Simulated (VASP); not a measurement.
Method: r2SCAN meta-GGA, VASP's PBE PAW potentials (set 64) (plane waves; VASP 6.6.1).

A VASP calculation is set up with these files.

KPOINTS:
```
Automatic mesh
0
Gamma
8 8 8
0 0 0
```

**INCAR**
```
SYSTEM = InP
PREC = Accurate; ENCUT = 480; LREAL = .False.
LASPH = .True.
EDIFF = 1E-7; NELM = 100; ALGO = Normal
LMAXMIX = 4; LMIXTAU = .True.
ISMEAR = 0; SIGMA = 0.05
METAGGA = R2SCAN
IBRION = 2; NSW = 40; ISIF = 3
EDIFFG = -0.01; PSTRESS = 300
LWAVE = .False.; LCHARG = .False.
```

POSCAR:
```
InP
1
    0.0000000000     2.7146103406     2.7146103406
    2.7146103406     0.0000000000     2.7146103406
    2.7146103406     2.7146103406     0.0000000000
In P
1 1
Direct
  0.0000000000   0.0000000000   0.0000000000
  0.2500000000   0.2500000000   0.2500000000
```

POTCAR, in this order: In_d P (PBE.64 set). Program: vasp_std.

Unless said otherwise, spin-orbit coupling is left out, though it shifts the bands of the heavy elements here.

Task: Predict the energy per atom (σ→0), band gap (on the k-mesh).

Result: 
```json
{
 "energy per atom (σ→0)": "-15.718 eV/atom",
 "band gap (on the k-mesh)": "1.53 eV"
}
```

### OSZICAR
```
...
DAV:  13    -0.314366568174E+02   -0.29522E-03   -0.23860E-04   914   0.195E-01    0.517E-02
DAV:  14    -0.314365059082E+02    0.15091E-03   -0.31888E-04   784   0.186E-01    0.391E-02
DAV:  15    -0.314367076204E+02   -0.20171E-03   -0.12538E-04   764   0.126E-01    0.915E-03
DAV:  16    -0.314367068741E+02    0.74629E-06   -0.99286E-06   819   0.508E-02    0.973E-03
DAV:  17    -0.314367105109E+02   -0.36368E-05   -0.39395E-06   774   0.260E-02    0.213E-03
DAV:  18    -0.314367116715E+02   -0.11607E-05   -0.11648E-06   854   0.108E-02    0.425E-03
DAV:  19    -0.314367116776E+02   -0.60340E-08   -0.23686E-08   547   0.172E-03
   1 F= -.23945309E+02 E0= -.23945309E+02  d E =-.239453E+02
```

The compound is InP in the zinc blende structure. It was relaxed first under an external pressure of 30 GPa. Real InP has changed to a denser, metallic phase at this pressure, so the compressed zinc blende cell and its gap are hypothetical. The F in the last line of OSZICAR is the enthalpy, which includes the pressure-volume term.
